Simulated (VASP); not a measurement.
Calculation: LDA (Ceperley-Alder, Perdew-Zunger), VASP's LDA PAW potentials (set 64) (plane waves; VASP 6.6.1).

The input files of a VASP run:

**KPOINTS**
```
Automatic mesh
0
Gamma
5 5 4
0 0 0
```

### POSCAR
```
BaSn2
1.0
  4.6636163367   0.0000000000   0.0000000000
 -2.3318081684   4.0388106762   0.0000000000
  0.0000000000   0.0000000000   5.3256443087
Ba Sn
1 2
Cart
  0.0000000000   0.0000000000   2.6628221544
  2.3318105001   1.3462688791   4.7780936793
 -0.0000023318   2.6925417971   0.5475506294
```

INCAR:
```
ALGO=Normal
EDIFF=1E-8
EDIFFG=-0.001
ENCUT=400
IBRION=1
ISIF=2
ISMEAR=0
LASPH=.True.
LCHARG=.False.
LMAXMIX=4
LREAL=.False.
LWAVE=.False.
NELM=100
NSW=30
PREC=Accurate
SIGMA=0.05
SYSTEM=BaSn2
```

POTCAR, in this order: Ba_sv Sn_d (LDA.64 set). Program: vasp_std.

Output

### OSZICAR
```
       N       E                     dE             d eps       ncg     rms          rms(c)
DAV:   1     0.328664553957E+03    0.32866E+03   -0.17029E+04   782   0.184E+03
DAV:   2     0.258605244026E+02   -0.30280E+03   -0.29932E+03   789   0.452E+02
DAV:   3    -0.121532190884E+02   -0.38014E+02   -0.37364E+02  1193   0.163E+02
DAV:   4    -0.132794978387E+02   -0.11263E+01   -0.11256E+01  1029   0.296E+01
DAV:   5    -0.133179531727E+02   -0.38455E-01   -0.38453E-01  1177   0.440E+00    0.492E+00
DAV:   6    -0.131952425626E+02    0.12271E+00   -0.14357E-01   984   0.358E+00    0.280E+00
DAV:   7    -0.131540357694E+02    0.41207E-01   -0.16370E-01  1072   0.304E+00    0.389E-01
DAV:   8    -0.131529719514E+02    0.10638E-02   -0.19221E-02   958   0.106E+00    0.136E-01
DAV:   9    -0.131530112299E+02   -0.39279E-04   -0.12451E-03  1130   0.286E-01    0.558E-02
DAV:  10    -0.131530159095E+02   -0.46796E-05   -0.13558E-04  1111   0.891E-02    0.124E-02
DAV:  11    -0.131530154818E+02    0.42773E-06   -0.69342E-06  1045   0.184E-02    0.599E-03
DAV:  12    -0.131530151349E+02    0.34686E-06   -0.37892E-06  1024   0.108E-02    0.176E-03
DAV:  13    -0.131530151248E+02    0.10156E-07   -0.47779E-07  1051   0.470E-03    0.450E-04
DAV:  14    -0.131530151306E+02   -0.58453E-08   -0.29122E-08   837   0.103E-03
   1 F= -.13153015E+02 E0= -.13152939E+02  d E =-.131530E+02
       N       E                     dE             d eps       ncg     rms          rms(c)
DAV:   1    -0.131530166846E+02   -0.15598E-05   -0.14943E-03   936   0.220E-01    0.636E-03
DAV:   2    -0.131530203607E+02   -0.36761E-05   -0.37207E-05  1180   0.487E-02    0.197E-03
DAV:   3    -0.131530203907E+02   -0.30028E-07   -0.34858E-07  1009   0.444E-03    0.173E-03
DAV:   4    -0.131530203917E+02   -0.97771E-09   -0.22572E-08   633   0.117E-03
   2 F= -.13153020E+02 E0= -.13152940E+02  d E =-.526104E-05
       N       E                     dE             d eps       ncg     rms          rms(c)
DAV:   1    -0.131530123840E+02    0.80067E-05   -0.50377E-03   929   0.404E-01    0.116E-02
DAV:   2    -0.131530247962E+02   -0.12412E-04   -0.12564E-04  1159   0.894E-02    0.366E-03
DAV:   3    -0.131530248991E+02   -0.10291E-06   -0.11807E-06   995   0.816E-03    0.321E-03
DAV:   4    -0.131530248962E+02    0.28922E-08   -0.93632E-08  1043   0.216E-03
   3 F= -.13153025E+02 E0= -.13152938E+02  d E =-.450449E-05
```

File OUTCAR:
```
------------------------ aborting loop because EDIFF is reached ----------------------------------------
  FORCE on cell =-STRESS in cart. coord.  units (eV):
  Direction    XX          YY          ZZ          XY          YZ          ZX
  --------------------------------------------------------------------------------------
  Total        0.0001198      0.0001198     -0.0091494     -0.0000000      0.0000000      0.0000000
  in kB        0.0019133      0.0019133     -0.1461347     -0.0000000      0.0000000      0.0000000
  external PRESSURE =      -0.0474360 kB  Pullay stress =       0.0000000 kB
  volume of cell :      100.31
      direct lattice vectors                 reciprocal lattice vectors
     4.663616337  0.000000000  0.000000000     0.214425872  0.123798821  0.000000000
    -2.331808168  4.038810676  0.000000000     0.000000000  0.247597642  0.000000000
     0.000000000  0.000000000  5.325644309     0.000000000  0.000000000  0.187770708
  FREE ENERGIE OF THE ION-ELECTRON SYSTEM (eV)
  ---------------------------------------------------
  free  energy   TOTEN  =       -13.1530248962 eV

  energy  without entropy=      -13.1528513963  energy(sigma->0) =      -13.15293815

 reached required accuracy - stopping structural energy minimisation
```
(Selected blocks of OUTCAR.)

File CONTCAR:
```
BaSn2
   1.00000000000000
     4.6636163366999996    0.0000000000000000    0.0000000000000000
    -2.3318081683999998    4.0388106761999998    0.0000000000000000
     0.0000000000000000    0.0000000000000000    5.3256443087000003
  Ba              Sn
     1     2
Direct
    -0.0000000000000000    0.0000000000000000    0.5000000000000000
     0.6666669999999968    0.3333330000000032    0.8973926384936560
     0.3333330000000032    0.6666669999999968    0.1026073615063441
```

The structure comes from a computed database's BaSn2 entry (P-3m1); how it stands against other phases isn't given here. This run relaxes the ions in a fixed cell. Symmetry was kept, so distortions that lower it aren't found. The start is the result of an earlier pass.
